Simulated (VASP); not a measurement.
# CuF (Pm-3m) in VASP: notebook

Runs on CuF. Level: PBEsol. Tasks: single point, relaxation of cell and atoms.

All numbers are computed with VASP 6.6.1; they aren't measurements. Logs are shortened: lines on timing, memory, paths and dates and some standing lists are left out, and cuts for length are marked.

### 1 Starting point

The structure is cubic, space group Pm-3m (No. 221). The conventional cell has a = 2.730 Å, b = 2.730 Å, c = 2.730 Å, α = 90.00°, β = 90.00°, γ = 90.00°. Around Cu (site symmetry m-3m) lie 8 F at 2.36 Å. F (site symmetry m-3m) is surrounded by 8 Cu at 2.36 Å.

The cell was built by a generator and needn't be a form met in nature.

### 2 Single point, PBEsol

INCAR reads:

```
PREC = Accurate
ENCUT = 520
EDIFF = 1E-7
ISMEAR = -1
SIGMA = 0.02
LREAL = False
LASPH = True
NELM = 100
ALGO = Normal
ISIF = 2
LWAVE = False
LCHARG = False
GGA = PS
NBANDS = 16
```

KPOINTS reads:

```
regular mesh
0
Gamma
  8 8 8
```

POSCAR reads:

```
CuF
1.0
    2.7297705688      0.0000000000      0.0000000000
    0.0000000000      2.7297705688      0.0000000000
    0.0000000000      0.0000000000      2.7297705688
Cu F
1 1
Direct
    0.0000000000      0.0000000000      0.0000000000
    0.5000000000      0.5000000000      0.5000000000
```

Potentials or basis: VASP PAW PBE potentials, release 64 (Cu, F).

Launch:

```bash
$ cat potpaw_PBE.64/Cu/POTCAR potpaw_PBE.64/F/POTCAR > POTCAR
$ mpirun -np 1 vasp_std > vasp.out
```

OUTCAR:

```text
PREC = Accurate
   ENCUT = 520
   EDIFF = 1E-7
   ISMEAR = -1
   LREAL = False
   LASPH = True
   NELM = 100
   ISIF = 2
   GGA = PS

 ion  position               nearest neighbor table
   1  0.000  0.000  0.000-
   2  0.500  0.500  0.500-

  LATTYP: Found a simple cubic cell.
 ALAT       =     2.7297705688

  Lattice vectors:

 A1 = (   2.7297705688,   0.0000000000,   0.0000000000)
 A2 = (   0.0000000000,   2.7297705688,   0.0000000000)
 A3 = (   0.0000000000,   0.0000000000,   2.7297705688)

Analysis of symmetry for initial positions (statically):
=====================================================================
 Subroutine PRICEL returns:
 Original cell was already a primitive cell.

 Routine SETGRP: Setting up the symmetry group for a
 simple cubic supercell.

 Subroutine GETGRP returns: Found 48 space group operations
 (whereof 48 operations were pure point group operations)
 out of a pool of 48 trial point group operations.

The static configuration has the point symmetry O_h .

Analysis of symmetry for dynamics (positions and initial velocities):
=====================================================================
 Subroutine PRICEL returns:
 Original cell was already a primitive cell.

 Routine SETGRP: Setting up the symmetry group for a
 simple cubic supercell.

 Subroutine GETGRP returns: Found 48 space group operations
 (whereof 48 operations were pure point group operations)
 out of a pool of 48 trial point group operations.

The dynamic configuration has the point symmetry O_h .

 Subroutine INISYM returns: Found 48 space group operations
 (whereof 48 operations are pure point group operations),
 and found     1 'primitive' translations

----------------------------------------------------------------------------------------

                                     Primitive cell

  volume of cell :      20.3413

  direct lattice vectors                    reciprocal lattice vectors
     2.729770569  0.000000000  0.000000000     0.366331153  0.000000000  0.000000000
     0.000000000  2.729770569  0.000000000     0.000000000  0.366331153  0.000000000
     0.000000000  0.000000000  2.729770569     0.000000000  0.000000000  0.366331153

  length of vectors
     2.729770569  2.729770569  2.729770569     0.366331153  0.366331153  0.366331153

  position of ions in fractional coordinates (direct lattice)
     0.000000000  0.000000000  0.000000000
     0.500000000  0.500000000  0.500000000

  ion indices of the primitive-cell ions
   primitive index   ion index
                 1           1
                 2           2

----------------------------------------------------------------------------------------

 KPOINTS: regular mesh

Automatic generation of k-mesh.
 Grid dimensions read from file:
 generate k-points for:    8    8    8

 Generating k-lattice:

  Cartesian coordinates                     Fractional coordinates (reciprocal lattice)
     0.045791394  0.000000000  0.000000000     0.125000000  0.000000000  0.000000000
     0.000000000  0.045791394  0.000000000     0.000000000  0.125000000  0.000000000
     0.000000000  0.000000000  0.045791394     0.000000000  0.000000000  0.125000000

  Length of vectors
     0.045791394  0.045791394  0.045791394

  Shift w.r.t. Gamma in fractional coordinates (k-lattice)
     0.000000000  0.000000000  0.000000000

 Subroutine IBZKPT returns following result:
 ===========================================

 Found     35 irreducible k-points:

 Following reciprocal coordinates:
            Coordinates               Weight
  0.000000  0.000000  0.000000      1.000000
  0.125000  0.000000  0.000000      6.000000
  0.250000  0.000000  0.000000      6.000000
  0.375000  0.000000  0.000000      6.000000
  0.500000  0.000000  0.000000      3.000000
  0.125000  0.125000  0.000000     12.000000
[... 16 lines left out ...]
  0.375000  0.375000  0.125000     24.000000
  0.500000  0.375000  0.125000     24.000000
 [... further k-points ...]
   k-points           NKPTS =     35   k-points in BZ     NKDIM =     35   number of bands    NBANDS=     16
   number of dos      NEDOS =    301   number of ions     NIONS =      2
   total plane-waves  NPLWV =   8000
   dimension x,y,z NGX =    20 NGY =   20 NGZ =   20
   dimension x,y,z NGXF=    40 NGYF=   40 NGZF=   40
   ions per type =               1   1
   NGX,Y,Z   is equivalent  to a cutoff of  12.18, 12.18, 12.18 a.u.
   NGXF,Y,Z  is equivalent  to a cutoff of  24.36, 24.36, 24.36 a.u.
 SYSTEM =  unknown system
   PREC   = accura    normal or accurate (medium, high low for compatibility)
   ISTART =      0    job   : 0-new  1-cont  2-samecut
   ICHARG =      2    charge: 1-file 2-atom 10-const
   ISPIN  =      1    spin polarized calculation?
   LNONCOLLINEAR =      F non collinear calculations
   LSORBIT =      F    spin-orbit coupling
   LASPH  =      T    aspherical Exc in radial PAW
   ENCUT  =  520.0 eV  38.22 Ry    6.18 a.u.   5.08  5.08  5.08*2*pi/ulx,y,z
   NELM   =    100;   NELMIN=  2; NELMDL= -5     # of ELM steps
   EDIFF  = 0.1E-06   stopping-criterion for ELM
   LREAL  =      F    real-space projection
   EDIFFG = 0.1E-05   stopping-criterion for IOM
   NSW    =      0    number of steps for IOM
   IBRION =     -1    ionic relax: 0-MD 1-quasi-New 2-CG
   NFREE  =      0    steps in history (QN), initial steepest desc. (CG)
   ISIF   =      2    stress and relaxation
   ISYM   =      2    0-nonsym 1-usesym 2-fastsym
   POTIM  = 0.5000    time-step for ionic-motion
   TEBEG  =    0.0;   TEEND  =   0.0 temperature during run
   PSTRESS=    0.0 pullay stress
   NELECT =      18.0000    total number of electrons
   NUPDOWN=      -1.0000    fix difference up-down
   EMIN   =  10.00;   EMAX   =-10.00  energy-range for DOS
   EFERMI =   0.00;   METHOD = LEGACY
   ISMEAR =    -1;   SIGMA  =   0.02  broadening in eV -4-tet -1-fermi 0-gaus
   EFERMI_NEDOS =   21; number of points for ismear=-14 and -15
   IALGO  =     38    algorithm
   IMIX   =      4    mixing-type and parameters
     AMIX     =   0.40;   BMIX     =  1.00
     AMIX_MAG =   1.60;   BMIX_MAG =  1.00
  volume/ion in A,a.u.               =      10.17        68.63
  Fermi-wavevector in a.u.,A,eV,Ry     =   1.571712  2.970104 33.610163  2.470277
  Thomas-Fermi vector in A             =   2.673255
   LORBIT       =      0    0 simple, 1 ext, 2 COOP (PROOUT), +10 PAW based schemes
   GGA     = PS    functional components
   LHFCALC =     F    Hartree Fock is set to
   AEXX    =    0.0000 exact exchange contribution
   IVDW    =     0    specifies the selected vdW correction
   LEPSILON=     F    determine dielectric tensor
   LRPA    =     F    only Hartree local field effects (RPA)
 non-spin polarized calculation
  energy-cutoff  :      520.00
  volume of cell :       20.34
 maximum number of plane-waves:       556
   NGX = 11   NGY = 11   NGZ = 11

 number of electron      17.9999956 magnetization

 Free energy of the ion-electron system (eV)
  ---------------------------------------------------
  ext. energy  EPLUGINS =         0.00000000
  ---------------------------------------------------
  free energy    TOTEN  =        -7.65244120 eV

  energy without entropy =       -7.64972263  energy(sigma->0) =       -7.65108192

 E-fermi :   4.9697     XC(G=0): -12.2030

 val. band max:        4.9688614035   @ k =   0.1250   0.1250   0.0000
 cond. band min:       4.9738860603   @ k =   0.5000   0.5000   0.3750
 fundamental gap:      0.0050246568
 Fermi energy:         4.9697350892

 k-point     1 :       0.0000    0.0000    0.0000
  band No.  band energies     occupation
      1     -19.1158      2.00000
      2       0.4715      2.00000
      3       0.4715      2.00000
      4       0.4715      2.00000
      5       2.9971      2.00000
      6       2.9973      2.00000
[... 8 lines left out ...]
     15      22.0536      0.00000
     16      36.1635      0.00000

 k-point     2 :       0.1250    0.0000    0.0000
  band No.  band energies     occupation
      1     -19.0541      2.00000
      2      -0.3962      2.00000
      3       0.4569      2.00000
      4       0.4569      2.00000
      5       3.0329      2.00000
      6       3.2200      2.00000
[... 8 lines left out ...]
     15      24.1351      0.00000
     16      32.8123      0.00000

 k-point     3 :       0.2500    0.0000    0.0000
  band No.  band energies     occupation
      1     -18.9002      2.00000
      2      -1.7231      2.00000
      3       0.4203      2.00000
      4       0.4203      2.00000
      5       3.1199      2.00000
      6       3.7676      2.00000
[... 8 lines left out ...]
     15      27.0120      0.00000
     16      29.3942      0.00000

 k-point     4 :       0.3750    0.0000    0.0000
  band No.  band energies     occupation
      1     -18.7386      2.00000
      2      -2.7086      2.00000
      3       0.3820      2.00000
      4       0.3820      2.00000
      5       3.2084      2.00000
      6       4.3119      2.00000
[... 8 lines left out ...]
     15      26.8328      0.00000
     16      30.0307      0.00000
[... 324 lines left out ...]
 k-point    22 :       0.5000    0.2500    0.1250
  band No.  band energies     occupation
      1     -18.4754      2.00000
      2      -2.3014      2.00000
      3      -0.6528      2.00000
      4       0.2579      2.00000
      5       3.5519      2.00000
      6       4.0210      2.00000
[... 8 lines left out ...]
     15      26.3971      0.00000
     16      31.1648      0.00000

 k-point    23 :       0.3750    0.3750    0.1250
  band No.  band energies     occupation
      1     -18.4145      2.00000
      2      -1.6946      2.00000
      3      -1.3683      2.00000
      4       0.3410      2.00000
      5       3.5442      2.00000
      6       3.9845      2.00000
[... 8 lines left out ...]
     15      26.7402      0.00000
     16      29.2459      0.00000

 k-point    24 :       0.5000    0.3750    0.1250
  band No.  band energies     occupation
      1     -18.3643      2.00000
      2      -1.8201      2.00000
      3      -1.3328      2.00000
      4       0.4056      2.00000
      5       3.4944      2.00000
      6       3.9554      2.00000
[... 8 lines left out ...]
     15      26.4042      0.00000
     16      28.5260      0.00000

 [... further k-points ...]

------------------------ aborting loop because EDIFF is reached ----------------------------------------

  FORCE on cell =-STRESS in cart. coord.  units (eV):
  Direction    XX          YY          ZZ          XY          YZ          ZX
  --------------------------------------------------------------------------------------
  -------------------------------------------------------------------------------------
  Total       -0.0174446     -0.0174446     -0.0174446      0.0000000      0.0000000     -0.0000000
  in kB       -1.3740232     -1.3740232     -1.3740232      0.0000000      0.0000000     -0.0000000
  external PRESSURE =      -1.3740232 kB  Pullay stress =       0.0000000 kB

 VOLUME and BASIS-vectors are now :
 -----------------------------------------------------------------------------
  energy-cutoff  :      520.00
  volume of cell :       20.34
      direct lattice vectors                 reciprocal lattice vectors
     2.729770569  0.000000000  0.000000000     0.366331153  0.000000000  0.000000000
     0.000000000  2.729770569  0.000000000     0.000000000  0.366331153  0.000000000
     0.000000000  0.000000000  2.729770569     0.000000000  0.000000000  0.366331153

 POSITION                                       TOTAL-FORCE (eV/Angst)
 -----------------------------------------------------------------------------------
      0.00000      0.00000      0.00000         0.000000      0.000000      0.000000
      1.36489      1.36489      1.36489         0.000000      0.000000      0.000000
 -----------------------------------------------------------------------------------
    total drift:                                0.000000      0.000000      0.000000

  FREE ENERGIE OF THE ION-ELECTRON SYSTEM (eV)
  ---------------------------------------------------
  free  energy   TOTEN  =        -7.6524412032 eV

  energy  without entropy=       -7.6497226270  energy(sigma->0) =       -7.65108192
```

Wall time 12 s (1 thread of Intel Xeon Platinum 8488C (Sapphire Rapids), shared host); peak memory 0.12 GiB.

What came out:

```
Free energy            : -7.6524 eV
Pressure               : -0.1 GPa
Band gap on the k mesh : none (metal or under the smearing width)
```

Caveat: the PAW data sets were made with another functional, which shifts forces and pressure a little; the run has no spin polarisation; semilocal functionals often make such compounds metallic where correlation or magnetic order opens a gap, which also shifts bond lengths.

### 3 Relaxation of cell and atoms, PBEsol

This run uses another cell than the first one, of 10.90 Å³/atom, 1.072 times its volume.

INCAR reads:

```
SYSTEM = CuF
ALGO = Normal
EDIFF = 1E-6
EDIFFG = -0.005
ENCUT = 600
GGA = PS
IBRION = 2
ISIF = 3
ISMEAR = -1
LASPH = .TRUE.
LCHARG = .FALSE.
LREAL = .FALSE.
LWAVE = .FALSE.
NELM = 100
NSW = 80
PREC = Accurate
SIGMA = 0.02
```

KPOINTS reads:

```
k-points
0
G
  8 8 8
  0 0 0
```

POSCAR reads:

```
CuF
1.0
    2.7936810894      0.0000000000      0.0000000000
    0.0000000000      2.7936810894      0.0000000000
    0.0000000000      0.0000000000      2.7936810894
Cu F
1 1
Direct
    0.0000000000      0.0000000000      0.0000000000
    0.5000000000      0.5000000000      0.5000000000
```

Potentials or basis: VASP PAW PBE potentials, release 64 (Cu, F).

Launch:

```bash
$ cat potpaw_PBE.64/Cu/POTCAR potpaw_PBE.64/F/POTCAR > POTCAR
$ mpirun -np 1 vasp_std > vasp.out
```

Run time: 19 s. Hardware: 1 thread of Intel Xeon Platinum 8488C (Sapphire Rapids), shared host; peak memory 0.14 GiB.

Results (log left out):

```
Free energy                            : -7.6577 eV
Relaxed volume                         : 10.16 Å³/atom
Relaxed cell                           : a = 2.728 Å, b = 2.728 Å, c = 2.728 Å, α = 90.00°, β = 90.00°, γ = 90.00°
Space group after relaxing (to 0.05 Å) : Pm-3m (No. 221)
Energy gained by relaxing              : 17.6 meV/atom
Ionic steps                            : 3
Pressure after relaxing                : -0.1 GPa
Band gap on the k mesh                 : none (metal or under the smearing width)
```

The path:
```
step  energy change (eV)  largest force (eV/Å)  pressure (GPa)  volume (Å³)
   1              0.0000                0.0000           -7.01        21.80
   2             -0.0351                0.0000           -0.14        20.33
   3             -0.0352                0.0000           -0.05        20.31
```

Final structure:
```yaml
crystal:
  lattice:
    - [2.72840, 0.00000, 0.00000]
    - [0.00000, 2.72840, 0.00000]
    - [0.00000, 0.00000, 2.72840]
  atoms:
    - { symbol: Cu, position: [0.00000, 0.00000, 0.00000] }
    - { symbol: F, position: [0.50000, 0.50000, 0.50000] }
```

Levels at points of the mesh, in eV from the Fermi level:
```csv
k point,band 6,band 7,band 8,band 9,band 10,band 11,band 12,band 13
"(0.00, 0.00, 0.00)",-1.98,-1.97,-0.36,-0.36,-0.36,15.24,15.24,17.10
"(0.50, 0.00, 0.00)",-0.44,-0.31,-0.16,-0.16,4.09,4.90,16.73,16.73
"(0.50, 0.50, 0.00)",-1.28,-0.78,-0.78,-0.02,4.95,8.56,8.56,14.88
"(0.50, 0.50, 0.50)",-0.02,-0.02,0.01,0.01,6.77,6.77,6.77,11.64
```

Caveat: the PAW data sets were made with another functional, which shifts forces and pressure a little; the run has no spin polarisation; semilocal functionals often make such compounds metallic where correlation or magnetic order opens a gap, which also shifts bond lengths.
